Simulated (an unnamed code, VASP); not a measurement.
**Ti2NCl2 (Ti2NCl2 MXene bilayer, AA) in two plane-wave programs**

One calculation is typed for both programs; each brings its own data sets. How far apart do they land? Of the first pair: The structure shown is the start of the unnamed-code relaxation below; VASP solves that cell, so the two are compared at the walk's first step.

Calculated with the unnamed code; plane waves, with VASP 6.6.1 beside it; PBE with D3(BJ).

**1. Starting point**

The cell holds 10 atoms: 4 Cl, 4 Ti and 2 N. Cell: a = 3.029 Å, b = 3.029 Å, c = 60.601 Å, α = 90.0°, β = 90.0°, γ = 120.0°. Vacuum lies along c.

**2. The unnamed code: relaxation, PBE with D3(BJ)**

The unnamed code runs on its PAW soft_1 files.

The two programs are compared at the cell with which this relaxation starts, whose forces are those of its first step.

input.yaml reads:

```yaml
crystal:
  lattice:
    - [3.02874, 0.0, 0.0]
    - [-1.51437, 2.6229657815, 0.0]
    - [0.0, 0.0, 60.6013324684]
  atoms:
    - { symbol: Cl, position: [0.3333333333, 0.6666666667, 0.37787948] }
    - { symbol: Ti, position: [0.6666666667, 0.3333333333, 0.406431212] }
    - { symbol: "N", position: [0.0, 0.0, 0.4261512423] }
    - { symbol: Ti, position: [0.3333333333, 0.6666666667, 0.4458712726] }
    - { symbol: Cl, position: [0.6666666667, 0.3333333333, 0.4744230046] }
    - { symbol: Cl, position: [0.3333333333, 0.6666666667, 0.5255769954] }
    - { symbol: Ti, position: [0.6666666667, 0.3333333333, 0.5541287274] }
    - { symbol: "N", position: [0.0, 0.0, 0.5738487577] }
    - { symbol: Ti, position: [0.3333333333, 0.6666666667, 0.593568788] }
    - { symbol: Cl, position: [0.6666666667, 0.3333333333, 0.62212052] }
  periodic: [true, true, false]
kpoints:
  mp_grid: { grid: [12, 12, 1] }
hamiltonian:
  xc: pbe
  dispersion: d3bj
  pseudopotentials: { kind: paw, paw: { folder: soft_1 } }
scf:
  occupations: { method: fermi_dirac, width: 0.05 }
  convergence: { dr2_threshold: 1.0e-09 }
relax:
  f_tol: 0.004
  max_steps: 90
  cell: {}
output:
  write_potential: true
  write_density: true
  volumetric_format: npy
```

Run with:

```sh
$ dft run input.yaml --threads 4 --pin off --max-ram 6144MiB --backend cpu --events-out ev --progress --plain --runs-dir out
```

Numbers of over 12 decimals in the logs are rounded to 6 here.

Output:

```text
Warning: relax.cell: scf.convergence.dr2_threshold = 1e-9 eV is looser than the 1.6257358084e-10 eV advised for a relaxation that steers and ends on the stress (1e-10 eV for each atom of the cell: 10, times the square of relax.cell.stress_2d_tol = 0.05 N/m over 24.8 Å (the atoms' height at the walk's start and 5 Å past either face), 2.016e-2 GPa, over a crystal's default 0.05). What an SCF threshold leaves in a stress goes as its square root, and in the free energy as the threshold itself, and one threshold admits the most on a small cell: [figures from the program's tests cut] Set scf.convergence.dr2_threshold to 1.6257358084e-10 eV or tighter. [rest of the remark cut]
Engine: dft, aarch64-unknown-linux-gnu
Pseudopotentials: kind: paw
Pseudopotential: Cl, paw, valence charge 7, recommended cutoff 420 eV (normal), soft_1/Cl.paw
Pseudopotential: Ti, paw, valence charge 12, recommended cutoff 420 eV (normal), soft_1/Ti.paw
Pseudopotential: N, paw, valence charge 5, recommended cutoff 420 eV (normal), soft_1/N.paw
Functional definition: PBE
  parameter kappa = 0.804
  parameter beta = 0.066725
  exchange = pbe_x(kappa = kappa, mu = beta*pi^2/3)
  correlation = pbe_c(beta = beta)
Crystal: 10 atoms, lattice volume = 481.434 Å³
Basis set: ecut = 420 eV, 9287 PW (Γ), exchange–correlation on 48×48×864 points (8 copies of the dense FFT grid, shifted against one another)
Bands: 53, of which v1, the nominal top of the filled ones, is band 43 counted from 1 (42 counted from 0)
Symmetry: 12 space group operations
Space group: P-3m1 (ITA 164), of the structure as read, at distance tolerance 7.8e-5 Å
k-points: 19 of 144
Non-local potential: Cl, projectors of the file, l = 0: 2, l = 1: 2, l = 2: 1
Non-local potential: Ti, projectors of the file, l = 0: 3, l = 1: 2, l = 2: 3, l = 3: 1
Non-local potential: N, projectors of the file, l = 0: 2, l = 1: 2, l = 2: 1
PAW form: soft (Blöchl's): semilocal exchange-correlation on the pseudo side does not see the compensation charge
PAW one-centre angular grid: Cl, 110 points (default); XC on 64 Gauss nodes
PAW one-centre angular grid: Ti, 590 points (default); XC on 64 Gauss nodes
PAW one-centre angular grid: N, 110 points (default); XC on 64 Gauss nodes
Initial density: superposition of atomic densities (neutral atoms: chi_scale 0, normalization atom)
Initial wavefunctions: pseudopotential atomic-orbital guess
Functional: x = pbe(κ = 0.804, μ = 0.219515), c = pbe(β = 0.066725)
SCF iter   1: F=—  HF=-15110.795344 eV  |F-HF|=—  |Δ(HF+E_count)|=         —  Δρ=5.74e-2  dr2=3.62e1  ethr=3.10e-3  ⟨swp⟩=11.2  Hψ=6324  notcnv=0  defer=2
preconditioner: auto → LDOS  [metal: Δε(μ)=0.043 eV  Ē_g=9.242 eV  σ=0.050 eV  W_gap=0.21  n_scr=38 (ndim 8)  ℏωp=12.4 eV  f_vac=0.698  D(μ)=3.83/eV (n_scr^D=22)  β→1.0]
SCF iter   2: F=—  HF=-15106.682785 eV  |F-HF|=—  |Δ(HF+E_count)|=    4.11e0  Δρ=4.94e-2  dr2=1.75e1  ethr=3.10e-3  ⟨swp⟩=7.1  Hψ=3522  notcnv=0  defer=14
SCF iter   3: F=—  HF=-15103.542049 eV  |F-HF|=—  |Δ(HF+E_count)|=    3.14e0  Δρ=6.76e-3  dr2=2.45e-1  ethr=3.10e-3  ⟨swp⟩=6.2  Hψ=3492  notcnv=0  defer=15
SCF iter   4: F=—  HF=-15103.475024 eV  |F-HF|=—  |Δ(HF+E_count)|=   6.70e-2  Δρ=2.57e-3  dr2=4.88e-2  ethr=2.85e-4  ⟨swp⟩=4.7  Hψ=2679  notcnv=0  defer=17
SCF iter   5: F=—  HF=-15103.470973 eV  |F-HF|=—  |Δ(HF+E_count)|=   4.05e-3  Δρ=1.37e-3  dr2=1.13e-2  ethr=5.68e-5  ⟨swp⟩=3.2  Hψ=2218  notcnv=0  defer=14
SCF iter   6: F=—  HF=-15103.469151 eV  |F-HF|=—  |Δ(HF+E_count)|=   1.82e-3  Δρ=3.38e-4  dr2=4.73e-4  ethr=1.31e-5  ⟨swp⟩=3.0  Hψ=1863  notcnv=0  defer=14
SCF iter   7: F=—  HF=-15103.469190 eV  |F-HF|=—  |Δ(HF+E_count)|=   3.91e-5  Δρ=9.67e-5  dr2=3.93e-5  ethr=5.50e-7  ⟨swp⟩=3.3  Hψ=2232  notcnv=0  defer=14
SCF iter   8: F=—  HF=-15103.469247 eV  |F-HF|=—  |Δ(HF+E_count)|=   5.69e-5  Δρ=2.66e-5  dr2=1.92e-6  ethr=4.57e-8  ⟨swp⟩=3.3  Hψ=2272  notcnv=0  defer=14
SCF iter   9: F=—  HF=-15103.469534 eV  |F-HF|=—  |Δ(HF+E_count)|=   2.87e-4  Δρ=8.58e-6  dr2=3.55e-7  ethr=2.23e-9  ⟨swp⟩=3.1  Hψ=2193  notcnv=0  defer=14
SCF iter  10: F=—  HF=-15103.469534 eV  |F-HF|=—  |Δ(HF+E_count)|=   9.69e-8  Δρ=2.44e-6  dr2=2.88e-8  ethr=4.13e-10  ⟨swp⟩=3.9  Hψ=2644  notcnv=0  defer=14
SCF iter  11: F=—  HF=-15103.469534 eV  |F-HF|=—  |Δ(HF+E_count)|=   1.02e-9  Δρ=6.00e-7  dr2=1.85e-9  ethr=3.35e-11  ⟨swp⟩=3.7  Hψ=2441  notcnv=0  defer=14
[...]
SCF iter   2: F=—  HF=-15104.559003 eV  |F-HF|=—  |Δ(HF+E_count)|=   3.75e-4  Δρ=2.98e-6  dr2=6.61e-8  ethr=4.58e-11  ⟨swp⟩=6.7  Hψ=3978  notcnv=0
SCF iter   3: F=—  HF=-15104.559003 eV  |F-HF|=—  |Δ(HF+E_count)|=   1.66e-8  Δρ=6.69e-7  dr2=3.06e-9  ethr=4.58e-11  ⟨swp⟩=3.4  Hψ=1922  notcnv=0
SCF iter   4: F=-15104.559003 eV  HF=-15104.559003 eV  |F-HF|=1.04e-7  |Δ(HF+E_count)|=   9.38e-8  Δρ=4.17e-7  dr2=9.27e-10  ethr=1.16e-12  ⟨swp⟩=19.7  Hψ=9725  notcnv=0
SCF 10 converged in 4 iterations: F = -15104.559003 eV  dr2 = 9.27e-10
relax step  10: F+E_penalty+E_count = -15104.55900282 eV  Δ(F+E_penalty+E_count) = -1.407e-4 eV  max|allowed force component| = 7.996e-4 eV/Å  Δτ_max = 0.0000 Å  P = +0.000 N/m  Ω = 537.138 Å³  fix = [c, alpha, beta]  reactions: c +0.000 N/m  stress off target by 3.35e-4 N/m on what of the cell is left free  SCF on the basis re-selected at this cell (its energy is not comparable with the rows above)  (4 SCF iters)
basis re-selected at this cell: Δ(F+E_penalty+E_count) = -1.407e-4 eV, ΔP = +0.000 N/m vs the last step (what re-selecting the basis moved, of the pressure what is left beyond the Pulay correction that the steps carried, after the strain that the cell walked since its last selection, with what the two solves' SCF thresholds leave and, on support functions, any second-order correction that the steps lacked; it is no m [...]
WARN: The input density's exchange-correlation potential varies sharply where the density is thin. Do not read a vacuum level from v_tot or v_xc, or from such a field of the output density. On a cell that repeats whose density bears no net charge and no dipole along the vacuum's axis use v_es (v_loc + v_h of the components); under efield.dipole_correction with no amplitude use v_es + v_field, which holds any external [...]
SCF converged after 4 iterations
Free energy (F): -15104.559003 eV
Harris-Foulkes:  -15104.559003 eV  (|F-HF|=1.04e-7)
Internal energy: -15104.525403 eV  (E = F + TS)
E sigma→0 (E₀):  -15104.542203 eV
Entropy (-TS):   -0.033600 eV (-3.360 meV/atom)
Fermi energy:    -4.264729 eV
--- Per-component energies (eV) ---
  E_band       = -2040.019641
  E_kinetic    = 2003.040489
  E_local      = -753369.661203  (includes V_loc(G=0)·N_el)
  E_nonlocal   = 438.342681
  E_hartree    = 375420.422994
  E_xc         = -1020.476484
  E_vxc        = -1208.519407  (∫ρ·V_xc dr)
  E_paw        = -7060.034597  (= ΣΔE_a)
  E_vpaw       = -744.069262  (= ΣTr[D̂ρ^β])
  E_aug_tail   = 0.001758  (compensation charges beyond the density's cutoff)
  E_ewald      = 368487.288053
  E_disp       = -3.449093  (pairwise vdW)
  E_smearing   = -0.033600  (= −TS)
  E_closure    = -0.000000  (closes the sum)
  Σ components = -15104.559003   (vs F -15104.559003, Δ=0.00e0)
--- Forces (eV/Å), atoms counted from 1 ---
  atom   1  Cl     0.00000000     0.00000000     0.00018991
  atom   2  Ti     0.00000000     0.00000000    -0.00077282
  atom   3  N     -0.00000000    -0.00000000     0.00079956
  atom   4  Ti    -0.00000000    -0.00000000    -0.00035904
  atom   5  Cl     0.00000000     0.00000000     0.00015498
  atom   6  Cl     0.00000000     0.00000000    -0.00015498
  atom   7  Ti     0.00000000     0.00000000     0.00035904
  atom   8  N     -0.00000000     0.00000000    -0.00079956
  atom   9  Ti    -0.00000000    -0.00000000     0.00077282
  atom  10  Cl    -0.00000000    -0.00000000    -0.00018991
  max |Σ_I F_I| component: 3.04e-17 eV/Å
--- 2D stress c σ (N/m, compression-positive) ---
        0.000335       0.000000      -0.000000
        0.000000       0.000335      -0.000000
       -0.000000      -0.000000       0.000000
  P = ½ c Tr σ = 0.0003 N/m
--- Band table (eV; the first three rows and the last of 19) ---
  k-point 0: bands = [... 39 lower, -7.1982, -5.0231, -5.0231, -5.0219, -5.0219, -3.8727, -3.8534, -3.0637, ... 6 higher]
  k-point 1: bands = [... 39 lower, -7.3390, -5.1053, -5.1016, -4.8861, -4.8828, -3.8736, -3.8478, -3.2153, ... 6 higher]
  k-point 2: bands = [... 39 lower, -7.6381, -5.4199, -5.3964, -4.5596, -4.5535, -3.8764, -3.8335, -3.3177, ... 6 higher]
  k-point 18: bands = [... 39 lower, -8.8156, -4.3347, -4.3347, -4.3253, -4.3205, -4.3205, -4.2435, -2.4901, ... 6 higher]
  the weakly bound empty levels are not read free of the cell's end (no_gap_told)
--- Relaxed structure (8 steps of the walk, 8 accepted, 2 SCFs on fresh bases) ---
  F+E_penalty+E_count = -15104.55900282 eV   max|allowed force component| = 7.996e-4 eV/Å   (the final SCF, on the basis selected at the relaxed cell)
  cell:  # Å, volume = 537.1377 Å³
    - [3.199163, 0, 0]
    - [-1.599582, 2.770557, 0]
    - [0, 0, 60.6013324684]
  atoms:
    - { symbol: Cl, position: [0.333333, 0.666667, 0.386011] }
    - { symbol: Ti, position: [0.666667, 0.333333, 0.413730] }
    - { symbol: N, position: [3.2080997294880472e-18, 0, 0.430484] }
    - { symbol: Ti, position: [0.333333, 0.666667, 0.447270] }
    - { symbol: Cl, position: [0.666667, 0.333333, 0.474869] }
    - { symbol: Cl, position: [0.333333, 0.666667, 0.525131] }
    - { symbol: Ti, position: [0.666667, 0.333333, 0.552730] }
    - { symbol: N, position: [-3.2080997294880526e-18, 0, 0.569516] }
    - { symbol: Ti, position: [0.333333, 0.666667, 0.586270] }
    - { symbol: Cl, position: [0.666667, 0.333333, 0.613989] }
```

It took 1.8 min on 4 threads of Arm Neoverse V1, shared host; peak memory 1.3 GiB.

Reading the cycles: dr2 is the Hartree energy of the density residual (eV), the measure of convergence; HF is the Harris–Foulkes estimate of the energy, which meets the free energy F at convergence.

[end of part 1 of 2]

[Lines on the potential files, build, host, timing and source positions are cut from VASP's logs without a mark.]

[Logs are printed without paths, hosts, clocks, repeated set-up lines and the standing remarks that a program may print on its own settings, such as how far it seeks lower states.]

[Hosts, paths, dates, database ids (printed as entryN), source tags and the programs' standing remarks are cut or masked in the printed files.]

[VASP runs that did not converge can be left out without a line of their own.]
